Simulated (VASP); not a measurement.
Input:

```
CELL_PARAMETERS angstrom
      2.53042     1.46094     4.56342
     -2.53042     1.46094     4.56342
      0.00000    -2.92188     4.56342
ATOMIC_POSITIONS crystal
  Fe 0.85482 0.85482 0.85482
  Fe 0.14518 0.14518 0.14518
  Fe 0.64518 0.64518 0.64518
  Fe 0.35482 0.35482 0.35482
  O  0.44460 0.75000 0.05540
  O  0.55540 0.25000 0.94460
  O  0.05540 0.44460 0.75000
  O  0.94460 0.55540 0.25000
  O  0.75000 0.05540 0.44460
  O  0.25000 0.94460 0.55540
```

The numbers are results of PBE GGA + U (Dudarev), VASP's PBE PAW potentials (set 64) (plane waves; VASP), not measurements. Settings: 400 eV cut-off, 4×4×4 Γ-centred mesh, Fermi-Dirac smearing of 0.10 eV, potentials Fe O, U − J: Fe 5.30 eV.

The run has a spin-polarised start. Other spin orders were not tried in this run.

Problem. What does the run give for the cell moment, energy per atom (σ→0), largest force?

Solution. 
```yaml
cell_moment: 20.00 μB
energy per atom (σ→0): -6.624 eV/atom
largest_force: 0.265 eV/Å
```

Problem. Give the moment on each site (PAW-sphere projection).

Solution. 
```tsv
site	moment (μB)
Fe1	4.43
Fe2	4.43
Fe3	4.43
Fe4	4.43
O5	0.34
O6	0.34
O7	0.34
O8	0.34
O9	0.34
O10	0.34
```

These values are for the ferromagnetic state the run ended in; real hematite (α-Fe2O3) is antiferromagnetic. The structure comes from a computed database's Fe2O3 entry; how it stands against other phases isn't given here. The cell was not relaxed at this level.
